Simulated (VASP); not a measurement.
Cl at a quarter monolayer on a four-layer 2×2 slab of Al (fcc) (100), all atoms relaxed within the symmetry of the start, which keeps Cl from sliding sideways off its site, so a site listed here needn't be a true minimum. Level of theory: PBE GGA, VASP's PBE PAW potentials (set 64) (plane waves; VASP). Settings: PREC = Normal, EDIFF = 1E-5, 400 eV cut-off, 5×5×1 Γ-centred mesh, first-order Methfessel-Paxton smearing of 0.10 eV, potentials Al Cl.

Adsorption energies count from the clean slab and half a Cl2 molecule; negative means bound. No zero-point terms.

```json
[
 {"starting site": "hollow", "adsorption energy (eV)": "-1.61", "Al neighbours at the end": "4", "shortest bond to Al (Å)": "2.79", "height above the top layer (Å)": "1.82", "change of the top face's work function (eV)": "+0.39"},
 {"starting site": "ontop", "adsorption energy (eV)": "[?]", "Al neighbours at the end": "[?]", "shortest bond to Al (Å)": "[?]", "height above the top layer (Å)": "[?]", "change of the top face's work function (eV)": "[?]"}
]
```

Question: Fill in the missing entries.

Answer: 
- ontop, adsorption energy (eV): -1.90
- ontop, Al neighbours at the end: 1
- ontop, shortest bond to Al (Å): 2.17
- ontop, height above the top layer (Å): 2.22
- ontop, change of the top face's work function (eV): +0.95

Runs of the series that failed, ran out of time, didn't relax or are held back are left out.
